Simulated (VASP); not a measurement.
Given:

```xyz
1
Lattice="-1.7450 1.7450 1.7450 1.7450 -1.7450 1.7450 1.7450 1.7450 -1.7450" Properties=species:S:1:pos:R:3 pbc="T T T"
Li     0.0000     0.0000     0.0000
```

Calculation: r2SCAN meta-GGA, VASP's PBE PAW potentials (set 64) (plane waves; VASP). Run with 520 eV cut-off, 13×13×13 Γ-centred mesh, first-order Methfessel-Paxton smearing of 0.10 eV, potentials Li_sv.

Energy and stress use the plane-wave basis of the starting cell.

Task: The ions, cell shape and volume are relaxed. Predict the relaxed structure.

Result: 
```xyz
1
Lattice="-1.7322 1.7322 1.7322 1.7322 -1.7322 1.7322 1.7322 1.7322 -1.7322" Properties=species:S:1:pos:R:3 pbc="T T T"
Li     0.0000     0.0000     0.0000
```
Space group Im-3m (229), at a tolerance of 0.03 Å.

The volume changes by -2.2 %, in 3 ionic steps. The energy (σ→0) changes by only +0.1 meV/atom, which is within numerical noise: at negative pressure, shrinking the cell should lower the energy, so the rise isn't physical.

```csv
step,E(σ→0) (eV),max force (eV/Å),pressure (GPa),volume (Å³)
1,-2.3826,0.000,-0.43,21.25
2,-2.3828,0.000,-0.27,21.08
3,-2.3825,0.000,-0.06,20.79
```

The compound is Li in the bcc structure. This run relaxes it. Symmetry was kept, so distortions that lower it aren't found.
